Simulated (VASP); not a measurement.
Data:

```
SnS
1.0
    0.00000     2.90334     2.90334
    2.90334     0.00000     2.90334
    2.90334     2.90334     0.00000
S Sn
1 1
Direct
  0.00000   0.00000   0.00000
  0.50000   0.50000   0.50000
```

Computed with SCAN meta-GGA, VASP's PBE PAW potentials (set 64) (plane waves; VASP). Run with 400 eV cut-off, 9×9×9 Γ-centred mesh, tetrahedra with Blöchl corrections, potentials S Sn_d.

Unless said otherwise, spin-orbit coupling is left out, though it shifts the bands of the heavy elements here.

Give the energies of bands 7 to 13 at the high-symmetry points, in eV from the valence-band maximum.

```csv
band,Γ,X,U,L,W
7,-5.26,-6.46,-7.74,-8.94,-7.61
8,-3.06,-6.34,-5.91,-2.79,-5.54
9,-3.06,-4.47,-3.97,-2.79,-5.54
10,-3.06,-4.47,-2.98,-0.06,-1.43
11,4.68,3.17,3.09,0.39,1.57
12,4.68,5.42,3.57,1.21,4.50
13,4.68,5.42,5.00,1.21,4.50
```

The gap is direct, 0.08 eV, from the valence maximum at L-W at 0.11 to the conduction minimum at L-W at 0.11.

The structure comes from a measured SnS entry (Fm-3m) of the Crystallography Open Database, whose conditions weren't checked. It was relaxed first.
